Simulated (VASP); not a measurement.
These are PBE GGA with D3 dispersion (Becke-Johnson damping), VASP's PBE PAW potentials (set 64) (plane waves; VASP) values and carry that method's errors.

VASP ran on this input.

File POSCAR:
```
NbN
1
    0.0000000000     2.1907330266     2.1907330266
    2.1907330266     0.0000000000     2.1907330266
    2.1907330266     2.1907330266    -0.0000000000
Nb N
1 1
Direct
  0.0000000000   0.0000000000   0.0000000000
  0.5000000000   0.5000000000   0.5000000000
```

**INCAR**
```
ALGO  =  Normal
EDIFF  =  1E-7
ENCUT  =  520
GGA  =  PE
ICHARG  =  11
ISMEAR  =  0
IVDW  =  12
LASPH  =  T
LCHARG  =  F
LMAXMIX  =  4
LORBIT  =  11
LREAL  =  F
LWAVE  =  F
NELM  =  100
PREC  =  Accurate
SIGMA  =  0.05
SYSTEM  =  NbN
```

### KPOINTS
```
k-points along high-symmetry lines
15
Line-mode
Reciprocal
  0.000000   0.000000   0.000000 ! GAMMA
  0.500000   0.000000   0.500000 ! X

  0.500000   0.000000   0.500000 ! X
  0.625000   0.250000   0.625000 ! U

  0.375000   0.375000   0.750000 ! K
  0.000000   0.000000   0.000000 ! GAMMA

  0.000000   0.000000   0.000000 ! GAMMA
  0.500000   0.500000   0.500000 ! L

  0.500000   0.500000   0.500000 ! L
  0.500000   0.250000   0.750000 ! W

  0.500000   0.250000   0.750000 ! W
  0.500000   0.000000   0.500000 ! X
```

POTCAR, in this order: Nb_sv N (PBE.64 set). Program: vasp_std. Read from the step before: CHGCAR.

**Question.** What will the output report for the number of irreducible k-points (NKPTS), largest plane-wave count, number of space-group operations, FFT grid (NGX, NGY, NGZ)?

**Answer.** 
The number of irreducible k-points (NKPTS) is 90 and the largest plane-wave count comes out as 588. The number of space-group operations is 48 and the FFT grid (NGX, NGY, NGZ) is 24 × 24 × 24.

The compound is NbN in the rock salt structure, the cubic δ form, which competes with hexagonal ones. It was relaxed first.
